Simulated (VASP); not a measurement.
Level of theory: PBE GGA, VASP's PBE PAW potentials (set 64) (plane waves; VASP).

Input for VASP

**INCAR**
```
SYSTEM  =  SnS2
PREC  =  Accurate; ENCUT  =  300; LREAL  =  F
LASPH  =  T
EDIFF  =  1E-6; NELM  =  100; ALGO  =  Normal
LMAXMIX  =  4
ISMEAR  =  -1; SIGMA  =  0.1
GGA  =  PE
ISIF  =  2
LWAVE  =  F; LCHARG  =  F
```

File POSCAR:
```
SnS2
1
    3.5240270000     0.0000000000     0.0000000000
   -1.7620140000     3.0518960000     0.0000000000
    0.0000000000     0.0000000000    16.9362990000
Sn S
1 2
Direct
  0.0000000000   0.0000000000   0.5000000000
  0.3333330000   0.6666670000   0.5866870000
  0.6666670000   0.3333330000   0.4133130000
```

File KPOINTS:
```
Automatic mesh
0
Gamma
  9 9 1
0 0 0
```

POTCAR, in this order: Sn_d S (PBE.64 set). Program: vasp_std.

The resulting files:

OSZICAR:
```
       N       E                     dE             d eps       ncg     rms          rms(c)
DAV:   1     0.167889875551E+03    0.16789E+03   -0.96396E+03   464   0.949E+02
DAV:   2     0.368671459699E+01   -0.16420E+03   -0.16124E+03   531   0.259E+02
DAV:   3    -0.130586798372E+02   -0.16745E+02   -0.16711E+02   491   0.994E+01
DAV:   4    -0.135037754493E+02   -0.44510E+00   -0.44487E+00   604   0.176E+01
DAV:   5    -0.135153674456E+02   -0.11592E-01   -0.11592E-01   599   0.257E+00    0.992E+00
DAV:   6    -0.130248128587E+02    0.49055E+00   -0.11102E+00   605   0.124E+01    0.697E+00
DAV:   7    -0.129994847400E+02    0.25328E-01   -0.60540E-01   566   0.572E+00    0.968E-01
DAV:   8    -0.129804773721E+02    0.19007E-01   -0.10916E-01   558   0.356E+00    0.765E-01
DAV:   9    -0.129808530526E+02   -0.37568E-03   -0.54514E-03   543   0.499E-01    0.221E-01
DAV:  10    -0.129808130062E+02    0.40046E-04   -0.73381E-04   663   0.331E-01    0.131E-01
DAV:  11    -0.129808288963E+02   -0.15890E-04   -0.15625E-04   567   0.853E-02    0.481E-02
DAV:  12    -0.129808481394E+02   -0.19243E-04   -0.16670E-05   598   0.333E-02    0.211E-02
DAV:  13    -0.129809026480E+02   -0.54509E-04   -0.21857E-05   463   0.345E-02    0.150E-02
DAV:  14    -0.129809431836E+02   -0.40536E-04   -0.76858E-06   501   0.141E-02    0.886E-03
DAV:  15    -0.129809899348E+02   -0.46751E-04   -0.14395E-05   511   0.200E-02    0.813E-03
DAV:  16    -0.129809970549E+02   -0.71200E-05   -0.46147E-07   480   0.994E-03    0.493E-03
DAV:  17    -0.129810283521E+02   -0.31297E-04   -0.14463E-06   389   0.538E-03    0.413E-03
DAV:  18    -0.129810314575E+02   -0.31054E-05   -0.13620E-07   472   0.351E-03    0.243E-03
DAV:  19    -0.129810369656E+02   -0.55081E-05   -0.19213E-07   377   0.180E-03    0.957E-04
DAV:  20    -0.129810378208E+02   -0.85527E-06   -0.21200E-08   439   0.923E-04
   1 F= -.12981038E+02 E0= -.12981004E+02  d E =-.681262E-04
```

**OUTCAR**
```
------------------------ aborting loop because EDIFF is reached ----------------------------------------
  FORCE on cell =-STRESS in cart. coord.  units (eV):
  Direction    XX          YY          ZZ          XY          YZ          ZX
  --------------------------------------------------------------------------------------
  Total        4.4935114      4.4935087      2.4785446     -0.0000007      0.0000000      0.0000000
  in kB       39.5247345     39.5247110     21.8011724     -0.0000065      0.0000000      0.0000000
  external PRESSURE =      33.6168726 kB  Pullay stress =       0.0000000 kB
  volume of cell :      182.15
      direct lattice vectors                 reciprocal lattice vectors
     3.524027000  0.000000000  0.000000000     0.283766271  0.163832628  0.000000000
    -1.762014000  3.051896000  0.000000000     0.000000000  0.327665163  0.000000000
     0.000000000  0.000000000 16.936299000     0.000000000  0.000000000  0.059044777
  FREE ENERGIE OF THE ION-ELECTRON SYSTEM (eV)
  ---------------------------------------------------
  free  energy   TOTEN  =       -12.9810378208 eV

  energy  without entropy=      -12.9809696946  energy(sigma->0) =      -12.98100376
```
(Selected blocks of OUTCAR.)

At this cut-off the stress carries a Pulay error, which pulls relaxed volumes low. The cell holds a wide vacuum, so values per volume refer to the whole cell.

The cell is a sheet with vacuum, built from a generated structure.
